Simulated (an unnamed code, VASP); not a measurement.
**FeI2 (1T FeI2 monolayer) in two plane-wave programs**

Aim: how closely do two programs agree when they are given the same cell, functional and k mesh? The structure shown is the start of the unnamed-code relaxation below; VASP solves that cell, so the two are compared at the walk's first step.

Calculated with the unnamed code; plane waves, with VASP 6.6.1 beside it; PBE, DFT+U.

**1. Starting point**

The cell holds 3 atoms: 1 Fe and 2 I. Cell: a = 4.104 Å, b = 4.104 Å, c = 16.130 Å, α = 90.0°, β = 90.0°, γ = 120.0°. As first built, before any earlier steps moved the atoms or strained the cell (in the runner's words): own sheet built from covalent radii; start for a relaxation. Vacuum lies along c.

**2. The unnamed code: relaxation, PBE, DFT+U**

The unnamed code runs on its default PAW (the set named soft_2) files.

The two programs are compared at the cell with which this relaxation starts, whose forces are those of its first step.

Input file input.yaml:

```yaml
crystal:
  lattice:
    - [4.1043501682, 0.0, 0.0]
    - [-2.0521750841, 3.5544715117, 0.0]
    - [0.0, 0.0, 16.13]
  atoms:
    - { symbol: Fe, position: [0.0, 0.0, 0.5], spin: 4.0 }
    - { symbol: I, position: [0.3333333333, 0.6666666667, 0.6002066467] }
    - { symbol: I, position: [0.6666666667, 0.3333333333, 0.3997933533] }
magnetization:
  spin_polarized: true
kpoints:
  mp_grid: { grid: [7, 7, 1] }
scf:
  occupations: { method: fermi_dirac, width: 0.05 }
  max_iter: 100
hamiltonian:
  xc: pbe
  hubbard: { sites: [{ species: Fe, l: d, u_eff: 2.25 }] }
relax:
  adjacent_minimum: "off"
  f_tol: 0.01
  max_steps: 60
  cell: { fix: [c, alpha, beta] }
```

Started as:

```
$ dft run input.yaml --threads 4 --pin off --max-ram 10240MiB --backend cpu --events-out ev --progress --plain --runs-dir out
```

Numbers of over 12 decimals in the logs are rounded to 6 here.

Output:

```text
Fe: projections on atomic orbitals take those of the free atom [Ne] 3s2 3p6 3d6 4s2, of charge +0.00 (hamiltonian.pseudopotentials.projection_atoms); the dataset's partial waves leave at most 1.1e-6 of an orbital's norm unspanned inside its sphere
I: projections on atomic orbitals take those of the free atom [Kr] 4d10 5s2 5p5, of charge +0.00 (hamiltonian.pseudopotentials.projection_atoms); the dataset's partial waves leave at most 9.4e-6 of an orbital's norm unspanned inside its sphere
Engine: dft, aarch64-unknown-linux-gnu
Pseudopotentials: kind: paw
Pseudopotential: Fe, paw, valence charge 16, recommended cutoff 420 eV (normal), Fe.paw
Pseudopotential: I, paw, valence charge 17, recommended cutoff 420 eV (normal), I.paw
Functional definition: PBE
  parameter kappa = 0.804
  parameter beta = 0.066725
  exchange = pbe_x(kappa = kappa, mu = beta*pi^2/3)
  correlation = pbe_c(beta = beta)
Crystal: 3 atoms, lattice volume = 235.317 Å³
Basis set: ecut = 420 eV, 4589 PW (Γ), exchange–correlation on 60×60×216 points (8 copies of the dense FFT grid, shifted against one another)
Bands: 33, of which v1, the nominal top of the filled ones, is band 25 counted from 1 (24 counted from 0)
Symmetry: 12 space group operations
Space group: P-3m1 (ITA 164), of the structure as read, at distance tolerance 6.2e-5 Å
Magnetic group: BNS 164.85 (UNI 1315), of the structure as read, at distance tolerance 6.2e-5 Å
k-points: 8 of 49
Non-local potential: Fe, projectors of the file, l = 0: 3, l = 1: 2, l = 2: 3, l = 3: 1
Non-local potential: I, projectors of the file, l = 0: 2, l = 1: 2, l = 2: 2, l = 3: 2
PAW form: soft (Blöchl's): semilocal exchange-correlation on the pseudo side does not see the compensation charge
PAW one-centre angular grid: Fe, 590 points (default); XC on 64 Gauss nodes
PAW one-centre angular grid: I, 590 points (default); XC on 64 Gauss nodes
Initial density: superposition of atomic densities (neutral atoms: chi_scale 0, normalization atom)
Starting moments: Σ|m| = 4 μB on 1 of 3 sites
Initial wavefunctions: pseudopotential atomic-orbital guess
Functional: x = pbe(κ = 0.804, μ = 0.219515), c = pbe(β = 0.066725)
iter 1 solved again at ethr=8.38e-4 eV; its pass at ethr=3.10e-3 eV (dr2=4.19e-1 eV) is discarded
SCF iter   1: F=—  HF=-19505.301762 eV  |F-HF|=—  |Δ(HF+E_count)|=         —  Δρ=1.12e-2 (↑6.21e-3 ↓1.12e-2)  dr2=4.41e-1  dr2_m=5.78e-2  M=4.000 μB ∫|m|=4.008 μB  β_m=0.30  ethr=8.38e-4  ⟨swp⟩=1.4  Hψ=3517  notcnv=0
preconditioner: auto → none  [metal: Δε(μ)=0.071 eV  Ē_g=9.332 eV  σ=0.050 eV  W_gap=0.32  n_scr=40 (ndim 8)  ℏωp=11.4 eV  f_vac=0.587  D(μ)=5.26/eV (n_scr^D=40)  sad-step TF]
SCF iter   2: F=—  HF=-19505.309071 eV  |F-HF|=—  |Δ(HF+E_count)|=   7.31e-3  Δρ=5.81e-3 (↑3.84e-3 ↓5.81e-3)  dr2=9.84e-2  dr2_m=2.03e-2  M=4.000 μB ∫|m|=4.014 μB  β_m=0.30  ethr=8.38e-4  ⟨swp⟩=3.1  Hψ=822  notcnv=0  defer=2
SCF iter   3: F=—  HF=-19505.349828 eV  |F-HF|=—  |Δ(HF+E_count)|=   4.08e-2  Δρ=5.76e-3 (↑2.58e-3 ↓5.76e-3)  dr2=3.68e-2  dr2_m=2.00e-2  M=4.000 μB ∫|m|=4.016 μB  β_m=0.30  ethr=1.97e-4  ⟨swp⟩=2.6  Hψ=769  notcnv=0  defer=25
SCF iter   4: F=—  HF=-19505.410752 eV  |F-HF|=—  |Δ(HF+E_count)|=   6.09e-2  Δρ=5.97e-3 (↑1.54e-3 ↓5.97e-3)  dr2=1.36e-2  dr2_m=2.64e-2  M=4.000 μB ∫|m|=4.018 μB  β_m=0.30  ethr=7.36e-5  ⟨swp⟩=2.2  Hψ=695  notcnv=0  defer=25
SCF iter   5: F=—  HF=-19505.477230 eV  |F-HF|=—  |Δ(HF+E_count)|=   6.65e-2  Δρ=4.24e-3 (↑2.26e-3 ↓4.24e-3)  dr2=2.24e-3  dr2_m=2.22e-2  M=4.000 μB ∫|m|=4.020 μB  β_m=0.30  ethr=2.72e-5  ⟨swp⟩=2.4  Hψ=1007  notcnv=0  defer=25
SCF iter   6: F=—  HF=-19505.527969 eV  |F-HF|=—  |Δ(HF+E_count)|=   5.07e-2  Δρ=3.38e-3 (↑2.07e-3 ↓3.38e-3)  dr2=1.25e-3  dr2_m=1.56e-2  M=4.000 μB ∫|m|=4.020 μB  β_m=0.30  ethr=4.48e-6  ⟨swp⟩=2.1  Hψ=990  notcnv=0  defer=25
Mixer restart at iter 6: flushing history
spin-set hold released at iteration 6 (site moments contracting): the magnetisation degrees of freedom join the quasi-Newton model from the next iteration; the mixer history was flushed
SCF iter   7: F=—  HF=-19505.561560 eV  |F-HF|=—  |Δ(HF+E_count)|=   3.36e-2  Δρ=2.80e-3 (↑1.52e-3 ↓2.80e-3)  dr2=9.59e-4  dr2_m=9.70e-3  M=4.000 μB ∫|m|=4.021 μB  β_m=0.58  ethr=2.50e-6  ⟨swp⟩=2.0  Hψ=973  notcnv=0  defer=25
SCF iter   8: F=—  HF=-19508.060603 eV  |F-HF|=—  |Δ(HF+E_count)|=         —  Δρ=3.29e-2 (↑4.36e-4 ↓3.29e-2)  dr2=4.76e-1  dr2_m=5.91e-1  M=4.000 μB ∫|m|=4.021 μB  β_m=1.00  ethr=1.92e-6  ⟨swp⟩=2.6  Hψ=1092  notcnv=0  defer=27
[...]
SCF iter  19: F=-19505.974249 eV  HF=-19505.974249 eV  |F-HF|=6.47e-8  |Δ(HF+E_count)|=   1.85e-8  Δρ=3.09e-6 (↑2.76e-6 ↓3.09e-6)  dr2=7.80e-8  dr2_m=4.95e-9  M=4.000 μB ∫|m|=4.021 μB  ethr=2.00e-11  ⟨swp⟩=2.0  Hψ=1651  notcnv=0
SCF 1 converged in 19 iterations: F = -19505.974249 eV  dr2 = 7.80e-8
  greatest PAW one-centre occupation: 1.005 electrons in one spin orbital (limit 2), on the Fe atom at site 0 (counted from 0), in its partial waves of l = 1
relax step   1: F+E_penalty+E_count = -19505.97424909 eV  Δ(F+E_penalty+E_count) = +0.000e0 eV  max|allowed force component| = 1.558e-3 eV/Å  Δτ_max = 0.0000 Å  P = +0.012 GPa  Ω = 235.317 Å³  fix = [c, alpha, beta]  reactions: c -0.003 GPa  (19 SCF iters, dr2 threshold 1.00e-7 eV, accepted)
Initial density: handed on by an earlier stage of this run
Starting moments: Σ|m| = 4 μB on 1 of 3 sites; this step starts from the density that it was given
Initial wavefunctions: pseudopotential atomic-orbital guess (no wavefunctions were taken with the density)
iter 1 solved again at ethr=5.56e-6 eV; its pass at ethr=3.10e-3 eV (dr2=2.78e-3 eV) is discarded
SCF iter   1: F=—  HF=-19505.974177 eV  |F-HF|=—  |Δ(HF+E_count)|=         —  Δρ=6.52e-6 (↑2.97e-6 ↓6.52e-6)  dr2=2.48e-7  dr2_m=1.35e-8  M=4.000 μB ∫|m|=4.021 μB  β_m=0.30  ethr=5.56e-6  ⟨swp⟩=3.0  Hψ=3949  notcnv=0
eigensolver tolerance schedule: the retry pair's looser diagonalisation over-reported the residual by 11203.37 of it (diagonalisation noise at an unbounded share of the residual, at the tolerance the schedule requests for it); recorded, not acted on — ethr = c·dr2/N_el stays at c = 1.0e-1
preconditioner: auto → Resta (q_TF=auto, 2.108 Å⁻¹)  ε∞=2.5  [insulator: Δε(μ)=1.451 eV  Ē_g=9.356 eV  σ=0.050 eV  W_gap=1.00  n_scr=40 (ndim 8)  ℏωp=11.4 eV  f_vac=0.593  D(μ)=0.00/eV (n_scr^D=0)  ε∞_Penn≈2.5  vacuum switching on, ρ_ref=6.3e-3 e/Å³]
spin=Collinear: Resta preconditioning applied to the charge; magnetization (m = ρ↑ − ρ↓) channel mixes plain (no charge-response kernel on spin).
SCF iter   2: F=—  HF=-19505.974249 eV  |F-HF|=—  |Δ(HF+E_count)|=   7.26e-5  Δρ=2.38e-6 (↑2.38e-6 ↓1.43e-6)  dr2=2.02e-8  dr2_m=2.41e-9  M=4.000 μB ∫|m|=4.021 μB  β_m=0.28  ethr=4.96e-10  ⟨swp⟩=3.9  Hψ=1282  notcnv=0
SCF iter   3: F=—  HF=-19505.974249 eV  |F-HF|=—  |Δ(HF+E_count)|=   1.84e-9  Δρ=1.68e-6 (↑1.68e-6 ↓1.06e-6)  dr2=8.41e-9  dr2_m=1.46e-9  M=4.000 μB ∫|m|=4.021 μB  β_m=0.64  ethr=4.03e-11  ⟨swp⟩=1.6  Hψ=567  notcnv=0
SCF iter   4: F=—  HF=-19505.974249 eV  |F-HF|=—  |Δ(HF+E_count)|=   1.88e-9  Δρ=3.92e-7 (↑3.40e-7 ↓3.92e-7)  dr2=3.85e-10  dr2_m=1.65e-10  M=4.000 μB ∫|m|=4.021 μB  β_m=0.75  ethr=1.68e-11  ⟨swp⟩=2.6  Hψ=905  notcnv=0
SCF iter   5: F=—  HF=-19505.974249 eV  |F-HF|=—  |Δ(HF+E_count)|=  7.68e-10  Δρ=4.69e-7 (↑4.00e-7 ↓4.69e-7)  dr2=8.07e-10  dr2_m=1.02e-11  M=4.000 μB ∫|m|=4.021 μB  β_m=0.75  ethr=1.00e-12  ⟨swp⟩=2.3  Hψ=938  notcnv=0
SCF iter   6: F=—  HF=-19505.974249 eV  |F-HF|=—  |Δ(HF+E_count)|=  2.40e-10  Δρ=1.32e-7 (↑5.59e-8 ↓1.32e-7)  dr2=9.11e-11  dr2_m=5.87e-12  M=4.000 μB ∫|m|=4.021 μB  β_m=0.78  ethr=1.00e-12  ⟨swp⟩=2.0  Hψ=922  notcnv=0
SCF iter   7: F=—  HF=-19505.974249 eV  |F-HF|=—  |Δ(HF+E_count)|=  1.82e-11  Δρ=1.28e-7 (↑7.94e-8 ↓1.28e-7)  dr2=5.50e-11  dr2_m=2.10e-12  M=4.000 μB ∫|m|=4.021 μB  β_m=0.76  ethr=1.00e-12  ⟨swp⟩=6.1  Hψ=2093  notcnv=0
SCF iter   8: F=-19505.974249 eV  HF=-19505.974249 eV  |F-HF|=2.91e-11  |Δ(HF+E_count)|=  1.46e-11  Δρ=7.35e-8 (↑4.31e-8 ↓7.35e-8)  dr2=1.92e-11  dr2_m=8.14e-13  M=4.000 μB ∫|m|=4.021 μB  ethr=1.00e-12  ⟨swp⟩=4.5  Hψ=2087  notcnv=0
SCF 2 converged in 8 iterations: F = -19505.974249 eV  dr2 = 1.92e-11
relax step   2: F+E_penalty+E_count = -19505.97424916 eV  Δ(F+E_penalty+E_count) = -6.305e-8 eV  max|allowed force component| = 1.592e-3 eV/Å  Δτ_max = 0.0000 Å  P = +0.012 GPa  Ω = 235.317 Å³  fix = [c, alpha, beta]  reactions: c -0.003 GPa  stress off target by 1.94e-2 GPa on what of the cell is left free  SCF on the basis re-selected at this cell (its energy is not comparable with the rows above)  (8 SCF iters)
basis re-selected at this cell: Δ(F+E_penalty+E_count) = -6.305e-8 eV, ΔP = -0.000 GPa vs the last step (what re-selecting the basis moved, of the pressure what is left beyond the Pulay correction that the steps carried, after the strain that the cell walked since its last selection, with what the two solves' SCF thresholds leave and, on support functions, any second-order correction that the steps lacked; it is no m [...]
SCF converged after 8 iterations
Magnetization: 4.0000 μB (27.0000 up, 23.0000 down)
Absolute magnetization: 4.0208 μB (∫|ρ↑−ρ↓|, with the PAW one-centre terms)
Spin contamination: 0.0100 ħ² per cell (⟨S²⟩ above its minimum at these occupations)
Per-site moments (μB) at R_I (Å): [(3.558853, 1.183218), (0.111740, 1.183218), (0.111740, 1.183218)]
Free energy (F): -19505.974249 eV
Harris-Foulkes:  -19505.974249 eV  (|F-HF|=2.91e-11)
Internal energy: -19505.974249 eV  (E = F + TS)
E sigma→0 (E₀):  -19505.974249 eV
Entropy (-TS):   -0.000000 eV (-0.000 meV/atom)
Fermi energy:    -0.010959 eV
--- Per-component energies (eV) ---
  E_band       = -1503.215412
  E_kinetic    = 716.178294
  E_local      = -26745.523420  (includes V_loc(G=0)·N_el)
  E_nonlocal   = 50.004532
  E_hartree    = 13012.829399
  E_xc         = -368.847405
  E_vxc        = -401.973684  (∫ρ·V_xc dr)
  E_hubbard    = 0.439184  (on-site DFT+U / exact-exchange correction)
  E_vhub       = -6.324305  (the Hubbard potential's part of the band-sum identity)
  E_paw        = -11005.076989  (= ΣΔE_a)
  E_vpaw       = -1141.236573  (= ΣTr[D̂ρ^β])
  E_aug_tail   = 0.000864  (compensation charges beyond the density's cutoff)
  E_ewald      = 4834.021291
  E_smearing   = -0.000000  (= −TS)
  E_closure    = 0.000000  (closes the sum)
  Σ components = -19505.974249   (vs F -19505.974249, Δ=0.00e0)
--- Forces (eV/Å), atoms counted from 1 ---
  atom   1  Fe     0.00000000     0.00000000     0.00000000
  atom   2  I      0.00000000     0.00000000    -0.00159212
  atom   3  I      0.00000000    -0.00000000     0.00159212
  max |Σ_I F_I| component: 0.00e0 eV/Å
--- Stress (GPa, compression-positive) ---
        0.019394       0.000000       0.000000
       -0.000000       0.019394       0.000000
        0.000000       0.000000      -0.003277
  P = ⅓ Tr σ = 0.0118 GPa (0.118 kbar)
Occupation matrices written to <dir>
--- Relaxed structure (1 steps of the walk, 1 accepted, 1 SCFs on fresh bases) ---
  F+E_penalty+E_count = -19505.97424916 eV   max|allowed force component| = 1.592e-3 eV/Å   (the final SCF, on the basis selected at the relaxed cell)
  cell:  # Å, volume = 235.3173 Å³
    - [4.104350, 0.0, 0.0]
    - [-2.052175, 3.554472, 0.0]
    - [0.0, 0.0, 16.13]
  atoms:
    - { symbol: Fe, position: [0.0, 0.0, 0.5] }
    - { symbol: I, position: [0.333333, 0.666667, 0.6002066467] }
    - { symbol: I, position: [0.666667, 0.333333, 0.399793] }
```

Elapsed: 5.6 s, on 4 threads of Arm Neoverse V2, shared host; peak memory 0.65 GiB.

In the SCF lines HF is the Harris–Foulkes energy and dr2 the Hartree energy of the density residual, in eV; the loop may stop once dr2 is under the threshold and the program's other checks hold. Hψ counts applications of the Hamiltonian.

(Continued in part 2 of 2.)

[Lines on the potential files, build, host, timing and source positions are cut from VASP's logs without a mark.]

[Logs are printed without paths, hosts, clocks, repeated set-up lines and the standing remarks that a program may print on its own settings, such as how far it seeks lower states.]

[Hosts, paths, dates, database ids (printed as entryN), source tags and the programs' standing remarks are cut or masked in the printed files.]

[VASP runs that did not converge can be left out without a line of their own.]
